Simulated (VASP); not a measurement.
Sn on the Si site in a 216-atom supercell of Si (diamond). Method: PBE GGA, VASP's PBE PAW potentials (set 64) (plane waves; VASP). Run with PREC = Normal, LREAL = Auto, EDIFF = 1E-5, 400 eV cut-off, 1×1×1 Γ-centred mesh, Gaussian smearing of 0.050 eV, potentials Si Sn.

The supercell is sampled at Γ alone, which is coarse: total energies, pressure and levels can be off, energies of defects by several tenths of an eV. Unless said otherwise, spin-orbit coupling is left out, though it shifts the bands of the heavy elements here.

The cell is small, and no image-charge or alignment corrections are applied, so charged states are rough. Cells without a magnetic element ran without spin where the electron count is even or the host is a metal, so triplet states are missed.

```csv
charge q,"E(defect, q) − E(host) (eV)"
+1,-3.389
0,2.278
-1,8.618
```

In the host supercell the valence-band maximum lies at 5.628 eV and the gap at Γ is 0.75 eV. That is wider than silicon's full PBE gap, since the k-points folded onto Γ miss the conduction-band minimum.

**Question.** With the elements' solids or diatomic molecules as reservoirs, the host's own from the same supercell (μ(Sn) = -3.797 eV, μ(Si) = -5.411 eV), what is the formation energy of the neutral defect?

**Answer.** E_f = 2.278 − (-3.797) + (-5.411) = 0.66 eV.

**Question.** Where do the levels between neighbouring charge states lie, counted from the valence-band maximum?

**Answer.** With ε(q/q−1) = E(q−1) − E(q) − E_VBM: ε(+1/0) = 0.04 eV, at or beyond a band edge, where the carrier sits in the host's band; ε(0/-1) = 0.71 eV, at or beyond a band edge, where the carrier sits in the host's band. Further states are not part of this set, so this doesn't settle which are stable.

Runs of the series that failed, ran out of time, didn't relax or are held back are left out.

In the two charged cells the total moment is held at one unpaired electron (NUPDOWN = 1); the neutral cell and the host ran without spin.
